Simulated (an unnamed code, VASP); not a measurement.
# Cross-check of SiC between VASP and the unnamed code, part 2 of 2

One calculation is typed for both programs; each brings its own data sets. How far apart do they land? The cell is generated by rule, not measured, and may not be a known phase. The cell is taken from a series of runs on this material, whose earlier steps may have relaxed, scaled, displaced or heated it; both programs get it as it stands.

VASP 6.6.1 and the unnamed code.

So far: The structure; the unnamed code: zone-centre phonons, PBEsol.

## Step 3: VASP: zone-centre phonons, PBEsol

Level of this step: PBEsol; plane waves and PAW (Si, C); invented cell (VASP).

The same cell, functional, mesh and smearing now go to VASP, with its own data sets.

Lines of VASP's logs that name or quote its potential files are left out.

Contents of INCAR:

```
SYSTEM = SiC
PREC = Accurate
ENCUT = 600
EDIFF = 1E-08
NELM = 120
ISMEAR = 1
SIGMA = 0.15
LREAL = .FALSE.
ALGO = Normal
GGA = PS
NBANDS = 14
LORBIT = 11
LWAVE = .FALSE.
LCHARG = .FALSE.
ISIF = 2
IBRION = 8
LASPH = .TRUE.
GGA_COMPAT = .FALSE.
KPAR = 2
```

Contents of POSCAR:

```
SiC
1.0
    3.1677838643      0.0000000000      0.0000000000
   -1.5838919322      2.7433813001      0.0000000000
    0.0000000000      0.0000000000      4.6859849543
Si C
2 2
Direct
    0.3333333333      0.6666666667      0.2500000000
    0.6666666667      0.3333333333      0.7500000000
    0.6666666667      0.3333333333      0.2500000000
    0.3333333333      0.6666666667      0.7500000000
```

Contents of KPOINTS:

```
Automatic mesh
0
Gamma
15 15 8
0 0 0
```

The projector-augmented-wave data sets are Si and C (PBE family, release 64).

Launch:

```bash
> mpirun -np 2 vasp_std
```

Numbers of over 12 decimals in the logs are rounded to 6 here.

The log of the run:

```text
[banner, memory and clock lines left out]
running    2 mpi-ranks, on    1 nodes
 distrk:  each k-point on    1 cores,    2 groups
 distr:  one band on    1 cores,    1 groups

 POSCAR found type information on POSCAR SiC
 POSCAR found :  2 types and       4 ions
|                                                                             |
|               ----> ADVICE to this user running VASP <----                  |
|                                                                             |
|     You enforced a specific xc type in the INCAR file but a different       |
|     [... a line on the potential file left out ...]
|     I HOPE YOU KNOW WHAT YOU ARE DOING!                                     |
|                                                                             |

 LDA part: xc-table for (Slater+PW92), standard interpolation
 POSCAR, INCAR and KPOINTS ok, starting setup
 FFT: planning ... GRIDC
 FFT: planning ... GRID_SOFT
 FFT: planning ... GRID
 WAVECAR not read
 entering main loop
       N       E                     dE             d eps       ncg     rms          rms(c)
DAV:   1     0.356782732809E+02    0.35678E+02   -0.80016E+03  3780   0.115E+03
DAV:   2    -0.305309846099E+02   -0.66209E+02   -0.59784E+02  5266   0.183E+02
DAV:   3    -0.338588178347E+02   -0.33278E+01   -0.32992E+01  5270   0.385E+01
DAV:   4    -0.338930800651E+02   -0.34262E-01   -0.34255E-01  4198   0.457E+00
DAV:   5    -0.338935553849E+02   -0.47532E-03   -0.47514E-03  5258   0.493E-01    0.127E+01
DAV:   6    -0.301814645974E+02    0.37121E+01   -0.83305E+00  4830   0.178E+01    0.554E+00
DAV:   7    -0.300807183671E+02    0.10075E+00   -0.10144E+00  5138   0.626E+00    0.235E+00
DAV:   8    -0.300541765212E+02    0.26542E-01   -0.63675E-02  4434   0.165E+00    0.575E-01
DAV:   9    -0.300503854360E+02    0.37911E-02   -0.10548E-02  4886   0.682E-01    0.146E-01
DAV:  10    -0.300505114905E+02   -0.12605E-03   -0.61654E-04  4566   0.182E-01    0.590E-02
DAV:  11    -0.300505322995E+02   -0.20809E-04   -0.34093E-05  4888   0.505E-02    0.955E-03
DAV:  12    -0.300505324766E+02   -0.17713E-06   -0.19169E-06  4920   0.103E-02    0.349E-03
DAV:  13    -0.300505323284E+02    0.14820E-06   -0.87587E-07  4890   0.572E-03    0.761E-04
DAV:  14    -0.300505323357E+02   -0.72823E-08   -0.57215E-08  4752   0.170E-03
   1 F= -.30050532E+02 E0= -.30050639E+02  d E =0.318695E-03
 Linear response reoptimize wavefunctions to high precision
DAV:   1    -0.300505323241E+02    0.11536E-07   -0.38650E-09  4704   0.456E-04
DAV:   2    -0.300505323241E+02   -0.31832E-11   -0.48016E-11  2802   0.577E-05
 Linear response DOF=           4
 Linear response progress:
  Degree of freedom:   1/  4
       N       E                     dE             d eps       ncg     rms          rms(c)
RMM:   1    -0.202862648652E-01   -0.20286E-01    0.41163E-03 39884   0.104E+00
RMM:   2    -0.171290278489E-01    0.31572E-02   -0.13659E-03 26060   0.266E-01    0.160E-01
RMM:   3    -0.169488828723E-01    0.18014E-03   -0.15089E-04 27125   0.805E-02    0.883E-02
RMM:   4    -0.170146613684E-01   -0.65778E-04   -0.12733E-04 25857   0.719E-02    0.114E-02
RMM:   5    -0.169916192225E-01    0.23042E-04   -0.53127E-06 27915   0.136E-02    0.239E-03
RMM:   6    -0.169917262589E-01   -0.10704E-06   -0.12393E-07 28878   0.199E-03    0.124E-03
RMM:   7    -0.169897696386E-01    0.19566E-05   -0.96098E-08 29313   0.533E-04    0.648E-05
RMM:   8    -0.169899236229E-01   -0.15398E-06   -0.35222E-07 29727   0.140E-04    0.227E-05
RMM:   9    -0.169899119812E-01    0.11642E-07   -0.29981E-07 29864   0.710E-05    0.661E-06
RMM:  10    -0.169899039765E-01    0.80047E-08   -0.30493E-07 30155   0.505E-05    0.173E-06
RMM:  11    -0.169898969690E-01    0.70075E-08   -0.26731E-07 28442   0.432E-05    0.473E-07
RMM:  12    -0.169898969843E-01   -0.15296E-10   -0.30252E-07 22823   0.412E-05    0.881E-08
 first order change of Fermi-energy  -0.39400E-05
 force on displaced ion       1 direction 1 : -26.461  -0.001   0.000
 Linear response progress:
  Degree of freedom:   2/  4
       N       E                     dE             d eps       ncg     rms          rms(c)
RMM:   1    -0.253132248193E-01   -0.25313E-01    0.55771E-02 12243   0.116E+00
RMM:   2    -0.249435814378E-01    0.36964E-03   -0.22500E-03  8486   0.238E-01    0.775E-02
RMM:   3    -0.248428306588E-01    0.10075E-03   -0.36458E-04  8962   0.590E-02    0.432E-02
RMM:   4    -0.248505450860E-01   -0.77144E-05   -0.12795E-04  9272   0.325E-02    0.127E-02
RMM:   5    -0.248236304092E-01    0.26915E-04   -0.41572E-05  9282   0.119E-02    0.201E-03
RMM:   6    -0.248111170991E-01    0.12513E-04    0.64117E-07  9405   0.269E-03    0.386E-04
RMM:   7    -0.248087425834E-01    0.23745E-05    0.20912E-07  9735   0.776E-04    0.126E-04
RMM:   8    -0.248089989756E-01   -0.25639E-06   -0.36312E-08  9972   0.254E-04    0.217E-05
RMM:   9    -0.248090114660E-01   -0.12490E-07    0.13088E-07 10115   0.801E-05    0.750E-06
RMM:  10    -0.248090194197E-01   -0.79537E-08    0.14616E-07 10174   0.530E-05    0.210E-06
RMM:  11    -0.248090231410E-01   -0.37213E-08    0.11574E-07  9661   0.416E-05    0.452E-07
RMM:  12    -0.248090241697E-01   -0.10287E-08    0.20109E-07  7674   0.393E-05    0.796E-08
 first order change of Fermi-energy   0.59056E-04
 force on displaced ion       1 direction 3 :   0.000  -0.000   4.293
 Linear response progress:
  Degree of freedom:   3/  4
       N       E                     dE             d eps       ncg     rms          rms(c)
RMM:   1    -0.129309469919E+00   -0.12931E+00    0.82328E-02 35206   0.209E+00
RMM:   2    -0.126387874991E+00    0.29216E-02   -0.40085E-03 25540   0.439E-01    0.224E-01
RMM:   3    -0.126205928398E+00    0.18195E-03   -0.13638E-03 24671   0.213E-01    0.110E-01
RMM:   4    -0.127249016238E+00   -0.10431E-02   -0.10718E-03 25072   0.175E-01    0.199E-02
RMM:   5    -0.127163531886E+00    0.85484E-04   -0.16798E-05 27717   0.286E-02    0.295E-03
RMM:   6    -0.127195969092E+00   -0.32437E-04   -0.11439E-06 28836   0.560E-03    0.940E-04
RMM:   7    -0.127188746243E+00    0.72228E-05    0.45782E-08 29527   0.126E-03    0.290E-04
RMM:   9    -0.127189892704E+00    0.10814E-06   -0.29662E-07 30065   0.178E-04    0.880E-06
RMM:  10    -0.127190023726E+00   -0.13102E-06   -0.29469E-07 30221   0.115E-04    0.497E-06
RMM:  11    -0.127189972861E+00    0.50865E-07   -0.20028E-07 30040   0.980E-05    0.693E-07
RMM:  12    -0.127189977712E+00   -0.48513E-08   -0.18213E-07 28068   0.902E-05    0.381E-07
RMM:  13    -0.127189974043E+00    0.36689E-08   -0.18200E-07 22428   0.883E-05    0.121E-07
RMM:  14    -0.127189974199E+00   -0.15605E-09   -0.17505E-07 18095   0.879E-05    0.356E-08
 first order change of Fermi-energy  -0.56489E-04
 force on displaced ion       3 direction 1 : -27.256  -0.000   0.000
 Linear response progress:
  Degree of freedom:   4/  4
       N       E                     dE             d eps       ncg     rms          rms(c)
RMM:   1    -0.135369774924E+00   -0.13537E+00    0.54810E-02 11238   0.200E+00
RMM:   2    -0.133444193260E+00    0.19256E-02   -0.23109E-03  8759   0.380E-01    0.174E-01
RMM:   3    -0.133473066904E+00   -0.28874E-04   -0.17744E-03  8727   0.202E-01    0.759E-02
RMM:   4    -0.134142536766E+00   -0.66947E-03   -0.51376E-04  9121   0.109E-01    0.231E-02
RMM:   5    -0.134311075347E+00   -0.16854E-03   -0.39081E-05  9016   0.304E-02    0.597E-03
RMM:   6    -0.134362367289E+00   -0.51292E-04   -0.12211E-05  9472   0.102E-02    0.256E-03
RMM:   7    -0.134335190779E+00    0.27177E-04    0.18979E-06  9038   0.480E-03    0.296E-04
RMM:   8    -0.134335043650E+00    0.14713E-06    0.41406E-07  9920   0.769E-04    0.114E-04
RMM:   9    -0.134335860500E+00   -0.81685E-06    0.19857E-07  9952   0.321E-04    0.189E-05
RMM:  10    -0.134335784779E+00    0.75720E-07    0.61852E-07 10086   0.121E-04    0.586E-06
RMM:  11    -0.134335801781E+00   -0.17002E-07    0.51815E-07 10279   0.842E-05    0.205E-06
RMM:  12    -0.134335815747E+00   -0.13966E-07    0.31554E-07  9457   0.755E-05    0.924E-07
RMM:  13    -0.134335827500E+00   -0.11752E-07    0.17420E-07  8969   0.734E-05    0.983E-08
 first order change of Fermi-energy  -0.24362E-03
 force on displaced ion       3 direction 3 :   0.000   0.000  -1.499
 Linear response finished
```

Parts of OUTCAR (step 3):

```text
ion  position               nearest neighbor table
   1  0.333  0.667  0.250-   3 1.83   3 1.83   3 1.83   4 2.34   4 2.34   2 2.97   2 2.97   2 2.97
                             2 2.97   2 2.97   2 2.97
   2  0.667  0.333  0.750-   4 1.83   4 1.83   4 1.83   3 2.34   3 2.34   1 2.97   1 2.97   1 2.97
                             1 2.97   1 2.97   1 2.97
   3  0.667  0.333  0.250-   1 1.83   1 1.83   1 1.83   2 2.34   2 2.34
   4  0.333  0.667  0.750-   2 1.83   2 1.83   2 1.83   1 2.34   1 2.34

  LATTYP: Found a hexagonal cell.
 ALAT       =     3.1677838643
 C/A-ratio  =     1.4792628396

 Subroutine GETGRP returns: Found 24 space group operations
 (whereof 12 operations were pure point group operations)

The static configuration has the point symmetry D_3d.
 The point group associated with its full space group is D_6h.

 Found    135 irreducible k-points:

   k-points           NKPTS =    135   k-points in BZ     NKDIM =    135   number of bands    NBANDS=     14

   dimension x,y,z NGX =    28 NGY =   28 NGZ =   40
   dimension x,y,z NGXF=    56 NGYF=   56 NGZF=   80

   ENCUT  =  600.0 eV  44.10 Ry    6.64 a.u.   6.33  6.33  9.36*2*pi/ulx,y,z

   NELECT =      16.0000    total number of electrons

 k-points in reciprocal lattice and weights: Automatic mesh
   0.00000000  0.00000000  0.00000000       0.001
   0.06666667 -0.00000000  0.00000000       0.003
   0.13333333 -0.00000000  0.00000000       0.003
   0.20000000  0.00000000  0.00000000       0.003
   0.26666667 -0.00000000  0.00000000       0.003
   0.33333333  0.00000000  0.00000000       0.003
   0.40000000  0.00000000  0.00000000       0.003
   0.46666667  0.00000000  0.00000000       0.003
   0.06666667  0.06666667  0.00000000       0.003
[...]
0.33333333  0.26666667  0.50000000       0.007
   0.33333333  0.33333333  0.50000000       0.001

 average (electrostatic) potential at core
       1 -80.2858       2 -80.2858       3 -44.6677       4 -44.6677

  Total        0.0826677      0.0826677     -0.0024157     -0.0000000      0.0000000     -0.0000000
  in kB        3.2523974      3.2523974     -0.0950392     -0.0000000      0.0000000     -0.0000000
  external PRESSURE =       2.1365852 kB  Pullay stress =       0.0000000 kB

  energy-cutoff  :      600.00
  volume of cell :       40.72
      direct lattice vectors                 reciprocal lattice vectors
     3.167783864  0.000000000  0.000000000     0.315678103  0.182256838  0.000000000
    -1.583891932  2.743381300  0.000000000     0.000000000  0.364513675  0.000000000
     0.000000000  0.000000000  4.685984954     0.000000000  0.000000000  0.213402307

 POSITION                                       TOTAL-FORCE (eV/Angst)
 -----------------------------------------------------------------------------------
     -0.00000      1.82892      1.17150         0.000000     -0.000000      0.000000
      1.58389      0.91446      3.51449        -0.000000      0.000000      0.000000
      1.58389      0.91446      1.17150        -0.000000      0.000000      0.000000
     -0.00000      1.82892      3.51449        -0.000000      0.000000      0.000000
 -----------------------------------------------------------------------------------
    total drift:                                0.000000     -0.000000      0.000000

 Eigenvectors and eigenvalues of the dynamical matrix
 ----------------------------------------------------

   1 f  =   27.792924 THz   174.628093 2PiTHz  927.072163 cm-1   114.942247 meV
             X         Y         Z           dx          dy          dz
     -0.000000  1.828921  1.171496     0.349949   -0.098037   -0.000000
      1.583892  0.914460  3.514489    -0.349949    0.098037   -0.000000
      1.583892  0.914460  1.171496    -0.584081    0.163628   -0.000000
     -0.000000  1.828921  3.514489     0.584081   -0.163628   -0.000000

   2 f  =   27.792924 THz   174.628093 2PiTHz  927.072163 cm-1   114.942247 meV
             X         Y         Z           dx          dy          dz
     -0.000000  1.828921  1.171496    -0.098037   -0.349949   -0.000000
      1.583892  0.914460  3.514489     0.098037    0.349949    0.000000
      1.583892  0.914460  1.171496     0.163628    0.584081   -0.000000
     -0.000000  1.828921  3.514489    -0.163628   -0.584081   -0.000000

   3 f  =   27.511807 THz   172.861783 2PiTHz  917.695107 cm-1   113.779641 meV
             X         Y         Z           dx          dy          dz
     -0.000000  1.828921  1.171496    -0.372687    0.104407   -0.000000
      1.583892  0.914460  3.514489    -0.372687    0.104407   -0.000000
      1.583892  0.914460  1.171496     0.569841   -0.159639   -0.000000
     -0.000000  1.828921  3.514489     0.569841   -0.159639   -0.000000

   4 f  =   27.511807 THz   172.861783 2PiTHz  917.695107 cm-1   113.779641 meV
             X         Y         Z           dx          dy          dz
     -0.000000  1.828921  1.171496     0.104407    0.372687   -0.000000
      1.583892  0.914460  3.514489     0.104407    0.372687    0.000000
      1.583892  0.914460  1.171496    -0.159639   -0.569841   -0.000000
     -0.000000  1.828921  3.514489    -0.159639   -0.569841   -0.000000

   5 f  =   17.588213 THz   110.509999 2PiTHz  586.679624 cm-1    72.738970 meV
             X         Y         Z           dx          dy          dz
     -0.000000  1.828921  1.171496     0.000000    0.000000   -0.204089
      1.583892  0.914460  3.514489    -0.000000   -0.000000    0.204089
      1.583892  0.914460  1.171496    -0.000000   -0.000000    0.677014
     -0.000000  1.828921  3.514489     0.000000    0.000000   -0.677014

   6 f  =    6.356445 THz    39.938721 2PiTHz  212.028179 cm-1    26.288132 meV
             X         Y         Z           dx          dy          dz
     -0.000000  1.828921  1.171496    -0.584073    0.163654   -0.000000
      1.583892  0.914460  3.514489     0.584073   -0.163654   -0.000000
      1.583892  0.914460  1.171496    -0.349945    0.098053   -0.000000
     -0.000000  1.828921  3.514489     0.349945   -0.098053   -0.000000

   7 f  =    6.356445 THz    39.938721 2PiTHz  212.028179 cm-1    26.288132 meV
             X         Y         Z           dx          dy          dz
     -0.000000  1.828921  1.171496    -0.163654   -0.584073   -0.000000
      1.583892  0.914460  3.514489     0.163654    0.584073   -0.000000
      1.583892  0.914460  1.171496    -0.098053   -0.349945   -0.000000
     -0.000000  1.828921  3.514489     0.098053    0.349945   -0.000000

   8 f  =    0.000773 THz     0.004857 2PiTHz    0.025787 cm-1     0.003197 meV
             X         Y         Z           dx          dy          dz
     -0.000000  1.828921  1.171496    -0.000000   -0.000000    0.591812
      1.583892  0.914460  3.514489    -0.000000   -0.000000    0.591812
      1.583892  0.914460  1.171496    -0.000000   -0.000000    0.386986
     -0.000000  1.828921  3.514489    -0.000000   -0.000000    0.386986

   9 f/i=    0.001092 THz     0.006859 2PiTHz    0.036415 cm-1     0.004515 meV
             X         Y         Z           dx          dy          dz
     -0.000000  1.828921  1.171496     0.217676   -0.550292   -0.000000
      1.583892  0.914460  3.514489     0.217676   -0.550292   -0.000000
      1.583892  0.914460  1.171496     0.142364   -0.359901   -0.000000
     -0.000000  1.828921  3.514489     0.142364   -0.359901   -0.000000

  10 f/i=    0.001092 THz     0.006859 2PiTHz    0.036415 cm-1     0.004515 meV
             X         Y         Z           dx          dy          dz
     -0.000000  1.828921  1.171496    -0.550292   -0.217676   -0.000000
      1.583892  0.914460  3.514489    -0.550292   -0.217676   -0.000000
      1.583892  0.914460  1.171496    -0.359901   -0.142364   -0.000000
     -0.000000  1.828921  3.514489    -0.359901   -0.142364   -0.000000

  11 f/i=    2.457766 THz    15.442597 2PiTHz   81.982240 cm-1    10.164498 meV
             X         Y         Z           dx          dy          dz
     -0.000000  1.828921  1.171496    -0.000000   -0.000000    0.677014
      1.583892  0.914460  3.514489    -0.000000   -0.000000   -0.677014
      1.583892  0.914460  1.171496    -0.000000   -0.000000    0.204089
     -0.000000  1.828921  3.514489    -0.000000   -0.000000   -0.204089

  12 f/i=   17.804547 THz   111.869268 2PiTHz  593.895761 cm-1    73.633657 meV
             X         Y         Z           dx          dy          dz
     -0.000000  1.828921  1.171496    -0.000000    0.000000   -0.386986
      1.583892  0.914460  3.514489    -0.000000   -0.000000   -0.386986
      1.583892  0.914460  1.171496    -0.000000    0.000000    0.591812
     -0.000000  1.828921  3.514489    -0.000000    0.000000    0.591812

 ELASTIC MODULI CONTR FROM IONIC RELAXATION (kBar)
 Direction    XX          YY          ZZ          XY          YZ          ZX
 --------------------------------------------------------------------------------
 XX        -991.4965    991.4965      0.0000      0.0000      0.0000      0.0000
 YY         991.4965   -991.4965     -0.0000      0.0000     -0.0000     -0.0000
 ZZ           0.0000     -0.0000     -0.0000     -0.0000      0.0000      0.0000
 XY           0.0000      0.0000     -0.0000   -991.4965      0.0000      0.0000
 YZ           0.0000     -0.0000      0.0000      0.0000     -0.0000     -0.0000
 ZX           0.0000     -0.0000      0.0000      0.0000     -0.0000     -0.0000
 --------------------------------------------------------------------------------
```

## Step 4: Differences

Known differences besides the potentials themselves: the cutoff is 420 eV in the unnamed code and 600 eV in VASP; the unnamed code makes its cores anew for this functional, VASP keeps those of its PBE data sets. Total energies have different zeros and are not compared.

Compared:

| quantity | unnamed code | VASP | difference |
| --- | --- | --- | --- |
| optical mode 1 (imaginary, printed as negative) (cm⁻¹) | -592.9 | -593.9 | +1.0 |
| optical mode 2 (imaginary, printed as negative) (cm⁻¹) | -88.0 | -82.0 | -6.0 |
| optical mode 3 to 4 (cm⁻¹) | 212.4 | 212.0 | +0.17 % |
| optical mode 5 (cm⁻¹) | 586.0 | 586.7 | -0.11 % |
| optical mode 6 to 7 (cm⁻¹) | 916.0 | 917.7 | -0.18 % |
| optical mode 8 to 9 (cm⁻¹) | 925.1 | 927.1 | -0.21 % |

Modes are paired by rising frequency, not by their patterns, so a pair may set unlike modes beside each other; they are those without the splitting of longitudinal modes.

## Step 5: Summary of results

```yaml
r_m_s_difference_of_the_optical_zone_centre_modes_each_program_s_sorted_by_frequency_zone_centre_phonons_pbesol: 2.4 cm⁻¹
```

In words: The r.m.s. difference of the optical zone-centre modes, each program's sorted by frequency is 2.4 cm⁻¹ (zone-centre phonons, PBEsol). How closely two codes agree says nothing of how well the functional describes the real material.

[Lines on the potential files, build, host, timing and source positions are cut from VASP's logs without a mark.]

[Logs are printed without paths, hosts, clocks, repeated set-up lines and the standing remarks that a program may print on its own settings, such as how far it seeks lower states.]

[Hosts, paths, dates, database ids (printed as entryN), source tags and the programs' standing remarks are cut or masked in the printed files.]

[VASP runs that did not converge can be left out without a line of their own.]
